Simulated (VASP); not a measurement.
Level of theory: PBE GGA, VASP's PBE PAW potentials (set 64) (plane waves; VASP).

Input for VASP

KPOINTS:
```
Automatic mesh
0
Gamma
5 5 7
0 0 0
```

INCAR:
```
! general
SYSTEM   = MgH2
PREC     = Accurate
ENCUT    = 400
LREAL    = F
LASPH    = T

! electronic loop
EDIFF    = 1E-8
NELM     = 100
ALGO     = Normal

! smearing
ISMEAR   = 0
SIGMA    = 0.01

! functional
GGA      = PE

! ions
IBRION   = 8
NSW      = 1

! output
LWAVE    = F
LCHARG   = F

! other
LEPSILON = T
```

### POSCAR
```
MgH2
1
    4.5027989618     0.0000000000     0.0000000000
    0.0000000000     4.5027989618     0.0000000000
    0.0000000000     0.0000000000     3.0050343330
Mg H
2 4
Direct
  0.0000000000   0.0000000000   1.0000000000
  0.5000000000   0.5000000000   0.5000000000
  0.3042153776   0.3042153776   0.0000000000
  0.8042153776   0.1957846224   0.5000000000
  0.1957846224   0.8042153776   0.5000000000
  0.6957846224   0.6957846224   1.0000000000
```

POTCAR, in this order: Mg H (PBE.64 set). Program: vasp_std.

The run wrote:

File OUTCAR:
```
 ion  position               nearest neighbor table
   1  0.000  0.000  0.000-   3 1.94   6 1.94   5 1.95   4 1.95   4 1.95   5 1.95   2 3.52   2 3.52
                             2 3.52   2 3.52   2 3.52   2 3.52   2 3.52   2 3.52
   2  0.500  0.500  0.500-   4 1.94   5 1.94   3 1.95   6 1.95   3 1.95   6 1.95   1 3.52   1 3.52
                             1 3.52   1 3.52   1 3.52   1 3.52   1 3.52   1 3.52
   3  0.304  0.304  0.000-   1 1.94   2 1.95   2 1.95
   4  0.804  0.196  0.500-   2 1.94   1 1.95   1 1.95
   5  0.196  0.804  0.500-   2 1.94   1 1.95   1 1.95
   6  0.696  0.696  0.000-   1 1.94   2 1.95   2 1.95
  LATTYP: Found a simple tetragonal cell.
 ALAT       =     4.5027989618
 C/A-ratio  =     0.6673703087
 Subroutine PRICEL returns:
 Original cell was already a primitive cell.
 Subroutine GETGRP returns: Found 16 space group operations
The static configuration has the point symmetry D_2h.
 The point group associated with its full space group is D_4h.
The dynamic configuration has the point symmetry D_2h.
 Subroutine INISYM returns: Found 16 space group operations
 Subroutine IBZKPT returns following result:
 Found     24 irreducible k-points:

 Following reciprocal coordinates:
            Coordinates               Weight
  0.000000  0.000000  0.000000      1.000000
  0.200000  0.000000  0.000000      4.000000
  0.400000  0.000000  0.000000      4.000000
  0.200000  0.200000  0.000000      4.000000
  0.400000  0.200000  0.000000      8.000000
  0.400000  0.400000  0.000000      4.000000
  0.000000  0.000000  0.142857      2.000000
  0.200000  0.000000  0.142857      8.000000
  0.400000  0.000000  0.142857      8.000000
  0.200000  0.200000  0.142857      8.000000
  0.400000  0.200000  0.142857     16.000000
  0.400000  0.400000  0.142857      8.000000
  0.000000  0.000000  0.285714      2.000000
  0.200000  0.000000  0.285714      8.000000
  0.400000  0.000000  0.285714      8.000000
  0.200000  0.200000  0.285714      8.000000
...
```

File OSZICAR:
```
...
RMM:   2    -0.502054623853E+00   -0.24860E-02   -0.18186E-03   962   0.353E-01    0.937E-01
RMM:   3    -0.502867019276E+00   -0.81240E-03   -0.35966E-03   977   0.499E-01    0.566E-01
RMM:   4    -0.550209755125E+00   -0.47343E-01   -0.83557E-03   926   0.793E-01    0.559E-02
RMM:   5    -0.554492296353E+00   -0.42825E-02   -0.14596E-04   953   0.106E-01    0.907E-03
RMM:   6    -0.554892762114E+00   -0.40047E-03   -0.35814E-06  1008   0.168E-02    0.412E-03
RMM:   7    -0.555191384745E+00   -0.29862E-03   -0.17004E-06   957   0.109E-02    0.622E-04
RMM:   8    -0.555185488180E+00    0.58966E-05   -0.72974E-08  1007   0.149E-03    0.308E-04
RMM:   9    -0.555191451605E+00   -0.59634E-05   -0.76713E-09  1000   0.798E-04    0.565E-05
RMM:  10    -0.555190969403E+00    0.48220E-06    0.72212E-12   783   0.815E-05    0.325E-05
RMM:  11    -0.555191022325E+00   -0.52922E-07    0.60276E-10   713   0.818E-05    0.260E-06
 Linear response to external field, progress :
  Direction:   2
       N       E                     dE             d eps       ncg     rms          rms(c)
RMM:   1    -0.499568587831E+00   -0.49957E+00   -0.78530E-01  1123   0.328E+00
RMM:   2    -0.502054620885E+00   -0.24860E-02   -0.18186E-03   964   0.353E-01    0.937E-01
RMM:   3    -0.502867022794E+00   -0.81240E-03   -0.35983E-03   977   0.499E-01    0.566E-01
RMM:   4    -0.550209866645E+00   -0.47343E-01   -0.83590E-03   929   0.793E-01    0.559E-02
RMM:   5    -0.554492126622E+00   -0.42823E-02   -0.14611E-04   963   0.106E-01    0.908E-03
RMM:   6    -0.554892034790E+00   -0.39991E-03   -0.35152E-06  1011   0.167E-02    0.412E-03
RMM:   7    -0.555191841544E+00   -0.29981E-03   -0.16905E-06   955   0.109E-02    0.617E-04
RMM:   8    -0.555185381299E+00    0.64602E-05   -0.73285E-08  1026   0.150E-03    0.308E-04
RMM:   9    -0.555191375684E+00   -0.59944E-05   -0.75763E-09   992   0.797E-04    0.553E-05
RMM:  10    -0.555190981035E+00    0.39465E-06    0.31085E-11   786   0.801E-05    0.333E-05
RMM:  11    -0.555191039288E+00   -0.58253E-07    0.61627E-10   715   0.842E-05    0.288E-06
 Linear response to external field, progress :
  Direction:   3
       N       E                     dE             d eps       ncg     rms          rms(c)
RMM:   1    -0.511502820546E+00   -0.51150E+00   -0.73184E-01   702   0.328E+00
RMM:   2    -0.513539955815E+00   -0.20371E-02   -0.19327E-03   615   0.338E-01    0.982E-01
RMM:   3    -0.512164911502E+00    0.13750E-02   -0.45083E-03   606   0.553E-01    0.590E-01
RMM:   4    -0.562829322031E+00   -0.50664E-01   -0.10976E-02   598   0.882E-01    0.472E-02
RMM:   5    -0.566493294941E+00   -0.36640E-02   -0.12789E-04   591   0.105E-01    0.562E-03
RMM:   6    -0.566988779041E+00   -0.49548E-03   -0.36064E-06   621   0.164E-02    0.116E-03
RMM:   7    -0.567011298650E+00   -0.22520E-04   -0.94083E-08   633   0.311E-03    0.203E-04
RMM:   8    -0.567030184966E+00   -0.18886E-04   -0.13810E-09   601   0.350E-04    0.311E-05
RMM:   9    -0.567030383225E+00   -0.19826E-06    0.68768E-11   513   0.960E-05    0.934E-06
 Linear response DOF=           4
 Linear response progress:
  Degree of freedom:   1/  4
       N       E                     dE             d eps       ncg     rms          rms(c)
RMM:   1    -0.297597750544E-02   -0.29760E-02    0.13476E-02  2030   0.692E-01
RMM:   2    -0.252287072884E-02    0.45311E-03   -0.38459E-04  1342   0.163E-01    0.404E-02
RMM:   3    -0.245203212365E-02    0.70839E-04   -0.16649E-05  1388   0.321E-02    0.254E-02
RMM:   4    -0.240163030881E-02    0.50402E-04   -0.35327E-05  1322   0.482E-02    0.310E-03
RMM:   5    -0.239305710987E-02    0.85732E-05   -0.16016E-06  1388   0.910E-03    0.562E-04
RMM:   6    -0.239263225962E-02    0.42485E-06   -0.44826E-08  1414   0.120E-03    0.215E-04
RMM:   7    -0.239304040129E-02   -0.40814E-06   -0.63447E-09  1422   0.426E-04    0.626E-05
RMM:   8    -0.239301459479E-02    0.25807E-07   -0.64992E-10  1426   0.163E-04    0.139E-05
RMM:   9    -0.239304606358E-02   -0.31469E-07    0.13907E-10  1458   0.276E-05    0.329E-06
RMM:  10    -0.239303904386E-02    0.70197E-08    0.62092E-11  1466   0.933E-06    0.149E-06
 Linear response progress:
  Degree of freedom:   2/  4
       N       E                     dE             d eps       ncg     rms          rms(c)
RMM:   1    -0.155779012673E-02   -0.15578E-02   -0.17414E-03   967   0.358E-01
RMM:   2    -0.156531747874E-02   -0.75274E-05   -0.49644E-05   884   0.531E-02    0.245E-02
RMM:   3    -0.156260080372E-02    0.27167E-05   -0.67746E-06   916   0.198E-02    0.147E-02
RMM:   4    -0.157351860410E-02   -0.10918E-04   -0.11879E-05   897   0.261E-02    0.190E-03
RMM:   5    -0.157070029329E-02    0.28183E-05   -0.40189E-07   925   0.616E-03    0.194E-04
RMM:   6    -0.157049770149E-02    0.20259E-06   -0.37846E-09   946   0.506E-04    0.110E-04
RMM:   7    -0.157059191185E-02   -0.94210E-07   -0.45409E-10   945   0.172E-04    0.868E-06
RMM:   8    -0.157060370300E-02   -0.11791E-07   -0.77011E-12   979   0.206E-05    0.426E-06
RMM:   9    -0.157059813820E-02    0.55648E-08   -0.30743E-12   941   0.128E-05    0.535E-07
 Linear response progress:
  Degree of freedom:   3/  4
       N       E                     dE             d eps       ncg     rms          rms(c)
RMM:   1    -0.182483159824E-01   -0.18248E-01   -0.89664E-03  1418   0.698E-01
RMM:   2    -0.176005117604E-01    0.64780E-03   -0.33579E-04  1337   0.147E-01    0.104E-01
RMM:   3    -0.179975766693E-01   -0.39706E-03   -0.13348E-04  1447   0.588E-02    0.587E-02
RMM:   4    -0.188743091241E-01   -0.87673E-03   -0.16947E-04  1345   0.673E-02    0.600E-03
RMM:   5    -0.189466560284E-01   -0.72347E-04   -0.28790E-06  1448   0.104E-02    0.894E-04
RMM:   6    -0.189571123919E-01   -0.10456E-04   -0.23980E-08  1506   0.132E-03    0.316E-04
RMM:   7    -0.189569659489E-01    0.14644E-06   -0.60317E-09  1460   0.678E-04    0.705E-05
RMM:   8    -0.189574729799E-01   -0.50703E-06   -0.12993E-09  1518   0.147E-04    0.139E-05
RMM:   9    -0.189573679112E-01    0.10507E-06    0.15587E-10  1511   0.225E-05    0.636E-06
RMM:  10    -0.189573557522E-01    0.12159E-07    0.24461E-10  1507   0.171E-05    0.128E-06
RMM:  11    -0.189573562590E-01   -0.50675E-09    0.86244E-12  1324   0.215E-06    0.514E-07
 Linear response progress:
  Degree of freedom:   4/  4
       N       E                     dE             d eps       ncg     rms          rms(c)
RMM:   1    -0.177844244849E-01   -0.17784E-01   -0.78930E-03  1318   0.658E-01
RMM:   2    -0.174238648226E-01    0.36056E-03   -0.17913E-04  1395   0.103E-01    0.110E-01
RMM:   3    -0.179068345159E-01   -0.48297E-03   -0.49590E-05  1306   0.468E-02    0.638E-02
RMM:   4    -0.190472000013E-01   -0.11404E-02   -0.12735E-04  1368   0.690E-02    0.208E-03
RMM:   5    -0.190407636398E-01    0.64364E-05   -0.36963E-07  1467   0.574E-03    0.535E-04
RMM:   6    -0.190463436132E-01   -0.55800E-05   -0.18661E-08  1445   0.137E-03    0.134E-04
RMM:   7    -0.190470681219E-01   -0.72451E-06   -0.17152E-09  1483   0.401E-04    0.246E-05
RMM:   8    -0.190466259975E-01    0.44212E-06   -0.35972E-11  1522   0.386E-05    0.432E-06
RMM:   9    -0.190466471717E-01   -0.21174E-07   -0.44418E-11  1520   0.151E-05    0.524E-07
RMM:  10    -0.190466387611E-01    0.84106E-08    0.46489E-12  1059   0.138E-06    0.243E-07
 Linear response finished
```

OUTCAR:
```
------------------------ aborting loop because EDIFF is reached ----------------------------------------

 HEAD OF MICROSCOPIC STATIC DIELECTRIC TENSOR (INDEPENDENT PARTICLE, excluding Hartree and local field effects)
 ------------------------------------------------------
           3.982232     0.000000     0.000000
          -0.000000     3.982232     0.000000
           0.000000     0.000000     4.050461
 ------------------------------------------------------

 MACROSCOPIC STATIC DIELECTRIC TENSOR (including local field effects in DFT)
 ------------------------------------------------------
           3.914390    -0.000000     0.000000
           0.000000     3.914390     0.000000
           0.000000     0.000000     3.952911
 ------------------------------------------------------

 PIEZOELECTRIC TENSOR (including local field effects)  for field in x, y, z        (e  Angst)
          XX          YY          ZZ          XY          YZ          ZX
  --------------------------------------------------------------------------------
  x     0.00000     0.00000     0.00000     0.00000     0.00000     0.00000
  y     0.00000     0.00000     0.00000     0.00000     0.00000     0.00000
  z     0.00000     0.00000     0.00000     0.00000     0.00000     0.00000

 PIEZOELECTRIC TENSOR (including local field effects)  for field in x, y, z        (C/m^2)
          XX          YY          ZZ          XY          YZ          ZX
  --------------------------------------------------------------------------------
  x     0.00000     0.00000     0.00000     0.00000     0.00000     0.00000
  y     0.00000     0.00000     0.00000     0.00000     0.00000     0.00000
  z     0.00000     0.00000     0.00000     0.00000     0.00000     0.00000

 BORN EFFECTIVE CHARGES (including local field effects) (in |e|, cummulative output)
 ---------------------------------------------------------------------------------
 ion    1
    1     1.86286     0.12787     0.00000
    2     0.12787     1.86286     0.00000
    3     0.00000     0.00000     1.95250
 ion    2
    1     1.86286    -0.12787     0.00000
    2    -0.12787     1.86286     0.00000
    3     0.00000     0.00000     1.95250
 ion    3
    1    -0.93143    -0.21805     0.00000
    2    -0.21805    -0.93143     0.00000
    3     0.00000     0.00000    -0.97625
 ion    4
    1    -0.93143     0.21805     0.00000
    2     0.21805    -0.93143     0.00000
    3     0.00000     0.00000    -0.97625
 ion    5
    1    -0.93143     0.21805     0.00000
    2     0.21805    -0.93143     0.00000
    3     0.00000     0.00000    -0.97625
 ion    6
    1    -0.93143    -0.21805     0.00000
    2    -0.21805    -0.93143     0.00000
    3     0.00000     0.00000    -0.97625

   1 f  =   44.598433 THz   280.220218 2PiTHz 1487.643587 cm-1   184.444215 meV
             X         Y         Z           dx          dy          dz
      0.000000  0.000000  0.000000     0.000000   -0.000000   -0.000000
      2.251399  2.251399  1.502517     0.000000   -0.000000    0.000000
      1.369821  1.369821  0.000000     0.353553    0.353553    0.000000
      3.621220  0.881579  1.502517    -0.353553    0.353553    0.000000
      0.881579  3.621220  1.502517     0.353553   -0.353553    0.000000
      3.132978  3.132978  0.000000    -0.353553   -0.353553   -0.000000

   2 f  =   38.970760 THz   244.860509 2PiTHz 1299.924640 cm-1   161.170042 meV
             X         Y         Z           dx          dy          dz
      0.000000  0.000000  0.000000    -0.000000   -0.000000   -0.000000
      2.251399  2.251399  1.502517    -0.000000   -0.000000   -0.000000
      1.369821  1.369821  0.000000     0.353553    0.353553   -0.000000
      3.621220  0.881579  1.502517     0.353553   -0.353553    0.000000
      0.881579  3.621220  1.502517    -0.353553    0.353553    0.000000
      3.132978  3.132978  0.000000    -0.353553   -0.353553   -0.000000

   3 f  =   36.005632 THz   226.230058 2PiTHz 1201.018604 cm-1   148.907262 meV
             X         Y         Z           dx          dy          dz
      0.000000  0.000000  0.000000    -0.073288   -0.044203    0.000000
      2.251399  2.251399  1.502517    -0.091077   -0.069841    0.000000
      1.369821  1.369821  0.000000     0.447208    0.493072    0.000000
      3.621220  0.881579  1.502517    -0.041902   -0.211851   -0.000000
      0.881579  3.621220  1.502517    -0.041902   -0.211851   -0.000000
      3.132978  3.132978  0.000000     0.447208    0.493072    0.000000

   4 f  =   36.005632 THz   226.230058 2PiTHz 1201.018604 cm-1   148.907262 meV
             X         Y         Z           dx          dy          dz
      0.000000  0.000000  0.000000     0.069841   -0.091077    0.000000
      2.251399  2.251399  1.502517     0.044203   -0.073288    0.000000
      1.369821  1.369821  0.000000     0.211851   -0.041902    0.000000
      3.621220  0.881579  1.502517    -0.493072    0.447208   -0.000000
      0.881579  3.621220  1.502517    -0.493072    0.447208    0.000000
      3.132978  3.132978  0.000000     0.211851   -0.041902    0.000000

   5 f  =   33.686226 THz   211.656800 2PiTHz 1123.651547 cm-1   139.314974 meV
             X         Y         Z           dx          dy          dz
      0.000000  0.000000  0.000000     0.000000    0.000000    0.101584
      2.251399  2.251399  1.502517     0.000000    0.000000   -0.101584
      1.369821  1.369821  0.000000    -0.000000   -0.000000    0.494813
      3.621220  0.881579  1.502517     0.000000    0.000000   -0.494813
      0.881579  3.621220  1.502517     0.000000    0.000000   -0.494813
      3.132978  3.132978  0.000000    -0.000000   -0.000000    0.494813

   6 f  =   29.340330 THz   184.350730 2PiTHz  978.688061 cm-1   121.341800 meV
             X         Y         Z           dx          dy          dz
      0.000000  0.000000  0.000000     0.000000   -0.000000    0.000000
      2.251399  2.251399  1.502517     0.000000    0.000000    0.000000
      1.369821  1.369821  0.000000     0.000000   -0.000000   -0.092669
      3.621220  0.881579  1.502517    -0.000000    0.000000    0.701008
      0.881579  3.621220  1.502517     0.000000    0.000000   -0.701008
      3.132978  3.132978  0.000000    -0.000000    0.000000    0.092669
...
```
(Selected blocks of OUTCAR.)

OUTCAR:
```
 val. band max:       -0.6176392287   @ k =   0.2000   0.0000   0.0000

 cond. band min:       3.3371385619   @ k =   0.4000   0.4000   0.4286


 Fermi energy:        -0.5599240752

 k-point     1 :       0.0000    0.0000    0.0000
  band No.  band energies     occupation
      1      -7.0334      2.00000
      2      -2.0316      2.00000
      3      -2.0316      2.00000
      4      -1.0006      2.00000
      5       4.1590      0.00000
      6       4.4647      0.00000
      7       8.6193      0.00000
      8       8.6193      0.00000

 k-point     2 :       0.2000    0.0000    0.0000
  band No.  band energies     occupation
      1      -6.7681      2.00000
      2      -3.1798      2.00000
      3      -1.8553      2.00000
      4      -0.6176      2.00000
      5       4.1799      0.00000
      6       5.3375      0.00000
      7       7.0711      0.00000
      8       9.2636      0.00000

 k-point     3 :       0.4000    0.0000    0.0000
  band No.  band energies     occupation
      1      -5.9851      2.00000
      2      -4.7376      2.00000
      3      -1.3770      2.00000
      4      -0.8090      2.00000
      5       4.3636      0.00000
      6       5.3872      0.00000
      7       7.9528      0.00000
      8      10.5138      0.00000

 k-point     4 :       0.2000    0.2000    0.0000
  band No.  band energies     occupation
      1      -6.5056      2.00000
      2      -3.2539      2.00000
      3      -2.5744      2.00000
      4      -0.6535      2.00000
      5       4.7806      0.00000
      6       5.5970      0.00000
      7       7.4994      0.00000
      8       9.1907      0.00000

 k-point     5 :       0.4000    0.2000    0.0000
  band No.  band energies     occupation
      1      -5.7359      2.00000
      2      -4.5261      2.00000
      3      -2.2019      2.00000
      4      -1.3582      2.00000
      5       5.3403      0.00000
      6       6.2703      0.00000
      7       8.2593      0.00000
...
```

The compound is MgH2 in the rutile structure. It was relaxed first. The band edges printed are the highest filled and lowest empty levels on the 5×5×7 mesh, which has no points on the zone boundary, so the gap between them is only an upper bound to the PBE gap.
